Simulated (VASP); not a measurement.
Write the native input for VASP 6.6.1 that does the following.

- Task: band structure
- Functional: PBEsol
- Potentials or basis: VASP PAW PBE potentials, release 64 (Ga_d, N, P)
- Cutoff: 520 eV
- k mesh: 8 × 8 × 8
- Occupations: gaussian, width 0.02 eV
- Spin: non-collinear spin, zero start, spin-orbit coupling
- Starting moments: [[0.0, 0.0, 0.0], [0.0, 0.0, 0.0], [0.0, 0.0, 0.0], [0.0, 0.0, 0.0]] μB
- Further INCAR settings: ALGO = Normal; EDIFF = 1e-07; NBANDS = 50

The structure of Ga2PN lies in POSCAR:

```
Ga2PN                                   
1.0
    0.0000000000     -2.4805361939     -2.4805361939
   -2.4805361939      0.0000000000     -2.4805361939
    2.5381306184      2.5381306184     -5.0186668123
  Ga              N               P             
     2     1     1
Direct
     0.5108254847514331    0.5108254847514331    0.4675235457457009
     0.9869935657855927    0.9869935657855928    0.0390193026432211
     0.8754652160898818    0.8754652160898819    0.3736043517303540
     0.3767157333730921    0.3767157333730921    0.8698527998807239
```

The cell comes from a database or a generator and needn't be the stable form of this composition.

These files were run (other wordings do the same):

INCAR

```
PREC = Accurate
ENCUT = 520
EDIFF = 1E-7
ISMEAR = 0
SIGMA = 0.02
LREAL = F
LASPH = T
NELM = 100
ALGO = Normal
ISIF = 2
LWAVE = F
LCHARG = F
MAGMOM = 0 0 0 0 0 0 0 0 0 0 0 0
LORBIT = 11
LSORBIT = T
GGA_COMPAT = F
GGA = PS
NBANDS = 50
KPAR = 4
```

KPOINTS

```
regular mesh
0
Gamma
  8 8 8
```

KPOINTS_OPT

```
path GLB1,BZGX,QFP1Z,LP
20
line-mode
reciprocal
 0.0000000000  0.0000000000  0.0000000000  G
 0.0000000000 -0.5000000000  0.0000000000  L

 0.0000000000 -0.5000000000  0.0000000000  L
 0.3750000000 -0.3125000000  0.1875000000  B1

 0.3125000000 -0.3125000000  0.5000000000  B
 0.0000000000  0.0000000000  0.5000000000  Z

 0.0000000000  0.0000000000  0.5000000000  Z
 0.0000000000  0.0000000000  0.0000000000  G

 0.0000000000  0.0000000000  0.0000000000  G
 0.3437500000 -0.3437500000  0.0000000000  X

 0.3437500000 -0.3125000000  0.3437500000  Q
 0.5000000000  0.0000000000  0.5000000000  F

 0.5000000000  0.0000000000  0.5000000000  F
 0.4687500000  0.0000000000  0.6562500000  P1

 0.4687500000  0.0000000000  0.6562500000  P1
 0.0000000000  0.0000000000  0.5000000000  Z

 0.0000000000 -0.5000000000  0.0000000000  L
 0.0000000000 -0.4687500000  0.3437500000  P
```

Potentials or basis: VASP PAW PBE potentials, release 64 (Ga_d, N, P).

Command:

```sh
$ cat potpaw_PBE.64/Ga_d/POTCAR potpaw_PBE.64/N/POTCAR potpaw_PBE.64/P/POTCAR > POTCAR
$ mpirun -np 4 vasp_ncl > vasp.out
```

Results of the run:

| Item | Value |
| --- | --- |
| Pressure | 0.1 GPa |
| Largest force | 0.017 eV/Å |
| Net moment | 0.00 μB per cell |
| Valence electrons inside the program's atomic spheres | Ga 11.57, 11.95; N 3.60; P 2.61 |

Caveat: the PAW data sets were made with another functional, which shifts forces and pressure a little.

Run time: 16 min on 4 MPI ranks on Intel(R) Xeon(R) Platinum 8488C (Sapphire Rapids), with other jobs on the host, peak memory 1 GiB a rank.
